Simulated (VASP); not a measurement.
OSZICAR of a VASP run on Ca (fcc):

File OSZICAR:
```
       N       E                     dE             d eps       ncg     rms          rms(c)
DAV:   1     0.538346005009E+02    0.53835E+02   -0.45388E+03  3086   0.828E+02
DAV:   2    -0.855950198255E+00   -0.54691E+02   -0.54446E+02  3176   0.209E+02
DAV:   3    -0.189605526204E+01   -0.10401E+01   -0.10341E+01  4895   0.302E+01
DAV:   4    -0.193073656131E+01   -0.34681E-01   -0.34665E-01  4589   0.428E+00
DAV:   5    -0.193124963136E+01   -0.51307E-03   -0.51256E-03  5009   0.344E-01    0.226E+00
DAV:   6    -0.192618062392E+01    0.50690E-02   -0.10948E-02  4244   0.131E+00    0.138E+00
DAV:   7    -0.192522327628E+01    0.95735E-03   -0.16434E-02  4081   0.176E+00    0.102E-01
DAV:   8    -0.192483322433E+01    0.39005E-03   -0.20435E-03  4018   0.472E-01    0.208E-02
DAV:   9    -0.192484781721E+01   -0.14593E-04   -0.13175E-04  4736   0.861E-02    0.562E-03
DAV:  10    -0.192484789617E+01   -0.78953E-07   -0.85749E-06  4457   0.328E-02    0.128E-03
DAV:  11    -0.192484712806E+01    0.76810E-06   -0.48148E-07  4884   0.737E-03    0.662E-04
DAV:  12    -0.192484707976E+01    0.48299E-07   -0.60259E-08  4977   0.167E-03    0.108E-04
DAV:  13    -0.192484708516E+01   -0.53974E-08   -0.13967E-09  2419   0.371E-04
   1 F= -.19248471E+01 E0= -.19250190E+01  d E =0.515656E-03
```

Q: Which electronic solver shows in the log?

A: It is blocked Davidson (ALGO = Normal, or the opening steps of other solvers). The INCAR had ALGO = Normal.

Q: Can the final energy be trusted as converged?

A: The run converged. It stopped with EDIFF = 1E-8, NELM = 100 (PBE GGA, plane waves, VASP's PBE PAW potentials (set 64)).

The compound is Ca in the fcc structure. The cell was not relaxed at this level, and it is slightly strained from cubic to face-centred orthorhombic, with one atom in the primitive cell. The run is one of a series of settings (EDIFF = 1E-8 against the base run), some of them coarse on purpose.
